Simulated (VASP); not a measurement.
Data:

```xyz
12
Lattice="4.9768 0.0000 0.0000 0.0000 7.0383 0.0000 0.0000 0.0000 25.0790" Properties=species:S:1:pos:R:3 pbc="T T T"
Sr     0.0000     0.0000     8.8069
Sr     2.4884     3.5192    11.2953
Sr     0.0000     0.0000    13.7837
Sr     2.4884     3.5192    16.2721
Cl     2.4884     1.7596     8.8069
Cl     0.0000     1.7596    11.2953
Cl     0.0000     5.2787    11.2953
Cl     2.4884     5.2787     8.8069
Cl     2.4884     1.7596    13.7837
Cl     0.0000     1.7596    16.2721
Cl     0.0000     5.2787    16.2721
Cl     2.4884     5.2787    13.7837
```

The numbers are results of PBE GGA, VASP's PBE PAW potentials (set 64) (plane waves; VASP), not measurements. Run with PREC = Normal, EDIFF = 1E-5, 400 eV cut-off, 4×3×1 Γ-centred mesh, Gaussian smearing of 0.050 eV, potentials Sr_sv Cl.

The ions are relaxed. Give the cell that the relaxation ends in.

```xyz
12
Lattice="4.9768 0.0000 0.0000 0.0000 7.0383 0.0000 0.0000 0.0000 25.0790" Properties=species:S:1:pos:R:3 pbc="T T T"
Sr     0.0000     0.0000     9.0914
Sr     2.4884     3.5192    11.0743
Sr     0.0000     0.0000    14.0047
Sr     2.4884     3.5192    15.9876
Cl     2.4884     1.6928     8.7072
Cl     0.0000     1.7863    11.3557
Cl     0.0000     5.2520    11.3557
Cl     2.4884     5.3455     8.7072
Cl     2.4884     1.7329    13.7233
Cl     0.0000     1.8263    16.3718
Cl     0.0000     5.2120    16.3718
Cl     2.4884     5.3054    13.7233
```

How much energy does the relaxation gain?

The energy (σ→0) changes by -32.8 meV/atom, in 7 ionic steps.

The cell is a thin slab with vacuum, built from SrCl2 (fluorite): (110) face.
